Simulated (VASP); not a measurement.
CaTlCl₃ in VASP 6.6.1, single-point calculation

INCAR

```
SIGMA = 0.02
IBRION = -1
NBANDS = 30
NSW = 0
NELM = 120
LCHARG = .FALSE.
PREC = Accurate
EDIFF = 1E-7
ENCUT = 520
ISIF = 2
LREAL = .FALSE.
ISMEAR = -1
GGA = PE
LWAVE = .FALSE.
LASPH = .FALSE.
```

KPOINTS

```
KPOINTS created by Atomic Simulation Environment
0
Gamma
6 6 6
0 0 0
```

POSCAR

```
Tl Ca Cl
 1.0000000000000000
     5.3350941567774841    0.0000000000000000   -0.0000000000000000
     0.0000000000000000    5.3350941567774841    0.0000000000000000
    -0.0000000000000000    0.0000000000000000    5.3350941567774841
 Tl  Ca  Cl
   1   1   3
Cartesian
  0.0000000000000000  0.0000000000000000  0.0000000000000000
  2.6675470783887421  2.6675470783887421  2.6675470783887421
  2.6675470783887421  2.6675470783887421 -0.0000000000000000
  2.6675470783887421  0.0000000000000000  2.6675470783887421
 -0.0000000000000000  2.6675470783887421  2.6675470783887421
```

The recommended PBE PAW datasets give the neutral cell 44 valence electrons.

Command

```
mpirun -np 1 vasp_std
```

**Question.** Predict the outcome of this run.

**Answer.** It converged. Results: gap between bands v and c on the k mesh 4.00 eV; least direct gap on the k mesh 4.35 eV; pressure 0.9 GPa. Band v is the last that the valence electrons fill when counted band by band, and c is the next.

OSZICAR

```
N       E                     dE             d eps       ncg     rms          rms(c)
DAV:   1     0.339275811457E+03    0.33928E+03   -0.20858E+04  1200   0.130E+03
DAV:   2     0.564541890857E+01   -0.33363E+03   -0.32413E+03  1530   0.313E+02
DAV:   3    -0.191286203852E+02   -0.24774E+02   -0.24639E+02  1724   0.781E+01
DAV:   4    -0.199087587217E+02   -0.78014E+00   -0.77872E+00  1958   0.122E+01
DAV:   5    -0.199342778945E+02   -0.25519E-01   -0.25518E-01  1752   0.130E+00    0.528E+00
DAV:   6    -0.190252352156E+02    0.90904E+00   -0.14351E+00  1320   0.478E+00    0.359E+00
DAV:   7    -0.188024425850E+02    0.22279E+00   -0.78357E-01  1474   0.353E+00    0.197E+00
DAV:   8    -0.187836074080E+02    0.18835E-01   -0.17235E-01  1468   0.192E+00    0.454E-01
DAV:   9    -0.187841399332E+02   -0.53253E-03   -0.17273E-02  1496   0.564E-01    0.217E-01
DAV:  10    -0.187852392189E+02   -0.10993E-02   -0.24760E-03  1458   0.310E-01    0.118E-01
DAV:  11    -0.187852887656E+02   -0.49547E-04   -0.42170E-04  1570   0.815E-02    0.234E-02
DAV:  12    -0.187853120881E+02   -0.23322E-04   -0.60206E-05  1444   0.388E-02    0.606E-03
DAV:  13    -0.187853152457E+02   -0.31576E-05   -0.78882E-06  1844   0.125E-02    0.246E-03
DAV:  14    -0.187853158886E+02   -0.64291E-06   -0.61573E-07  1338   0.359E-03    0.120E-03
DAV:  15    -0.187853159160E+02   -0.27449E-07   -0.20682E-07  1238   0.207E-03
   1 F= -.18785316E+02 E0= -.18785316E+02  d E =-.899885E-13
```

On sound settings PBE gives a gap of 4.00 eV on its mesh and a pressure of 0.9 GPa for the intended cell.

Time and hardware: the VASP run behind this (5 atoms in its input) took 74 s of wall time on one MPI rank of Intel Xeon Platinum 8488C. The host was shared, so the time is rough.
